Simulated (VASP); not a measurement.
These are LDA (Ceperley-Alder, Perdew-Zunger), VASP's LDA PAW potentials (set 64) (plane waves; VASP) values and carry that method's errors.

Input for VASP

### INCAR
```
LREAL  =  .FALSE.
NELM  =  100   ! most electronic steps
ALGO  =  Normal   ! blocked Davidson
ISMEAR  =  0   ! Gaussian
ENCUT  =  300   ! plane-wave cut-off (eV)
SYSTEM  =  La
LWAVE  =  .FALSE.
LASPH  =  .TRUE.   ! aspherical one-centre terms
SIGMA  =  0.136   ! width (eV)
LCHARG  =  .FALSE.
ISIF  =  2   ! forces and stress, cell fixed
PREC  =  Accurate
EDIFF  =  1E-6   ! SCF stop (eV)
LMAXMIX  =  6   ! l cut-off of mixed one-centre charges
```

### POSCAR
```
La
1
    3.8342730000     0.0000000000     0.0000000000
    0.0000000000    12.1616730000     0.0000000000
    0.0000000000     0.0000000000    13.7671930000
La
12
Direct
  0.5833330000   0.0000000000   0.3407960000
  0.5833330000   0.5000000000   0.3407960000
  0.5833330000   0.2500000000   0.1815910000
  0.0833330000   0.7500000000   0.2611930000
  0.0833330000   0.0000000000   0.5796020000
  0.0833330000   0.5000000000   0.5796020000
  0.0833330000   0.2500000000   0.4203980000
  0.5833330000   0.7500000000   0.5000000000
  0.5833330000   0.0000000000   0.8184090000
  0.5833330000   0.5000000000   0.8184090000
  0.5833330000   0.2500000000   0.6592040000
  0.0833330000   0.7500000000   0.7388070000
```

File KPOINTS:
```
Automatic mesh
0
Gamma
7 3 1
0 0 0
```

POTCAR, in this order: La (LDA.64 set). Program: vasp_std.

At this cut-off the stress carries a Pulay error, which pulls relaxed volumes low. The vacuum is only 5 Å wide, so the slab's periodic images may still interact. Values per volume refer to the whole cell.

What does the run give for the energy per atom (σ→0), largest force, band gap (on the k-mesh)?

```
Quantity                                                     Value
------------------------  ----------------------------------------
energy per atom (σ→0)                               -4.998 eV/atom
band gap (on the k-mesh)  none (metal, semimetal or under 0.01 eV)
largest force                                           0.538 eV/Å
```

### OSZICAR
```
...
DAV:  21    -0.601045347851E+02   -0.20942E-03   -0.19431E-03  2208   0.146E-01    0.751E-02
DAV:  22    -0.601044442336E+02    0.90552E-04   -0.58908E-04  2128   0.114E-01    0.416E-02
DAV:  23    -0.601044392603E+02    0.49733E-05   -0.11952E-04  2216   0.408E-02    0.367E-02
DAV:  24    -0.601044332882E+02    0.59721E-05   -0.30143E-05  1848   0.222E-02    0.307E-02
DAV:  25    -0.601044167096E+02    0.16579E-04   -0.44467E-05  1896   0.249E-02    0.161E-02
DAV:  26    -0.601044109466E+02    0.57630E-05   -0.29872E-05  1912   0.218E-02    0.570E-03
DAV:  27    -0.601044108281E+02    0.11853E-06   -0.36046E-06  1200   0.103E-02
   1 F= -.60104411E+02 E0= -.59978987E+02  d E =-.250847E+00
```

The cell is an unrelaxed slab cut from double-hcp lanthanum, with vacuum along the third axis.
